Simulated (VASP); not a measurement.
Energy against volume of Mg2Si (antifluorite). All values below come from PBE GGA, VASP's PBE PAW potentials (set 64) (plane waves; VASP 6.6.1). Settings: 520 eV cut-off, 7×7×7 Γ-centred mesh, Gaussian smearing of 0.050 eV, potentials Mg Si.

```
V (Å³/atom)  E (eV/atom)
-----------  -----------
20.152          -2.95510
20.795          -2.96621
21.438          -2.96962
22.081          -2.96643
```

### Question
Fit these four points and predict the energy of the run at 22.724 Å³/atom.

### Answer
A cubic in V^(−2/3), the third-order Birch-Murnaghan form, passes through the four points with V0 = 21.43 Å³/atom and B0 = 55 GPa, and gives -2.9576 eV/atom there. The run gave -2.9576 eV/atom, +0.0 meV/atom from the fit; all five points give B0 = 55 GPa.

The compound is Mg2Si in the antifluorite structure. It was relaxed first.
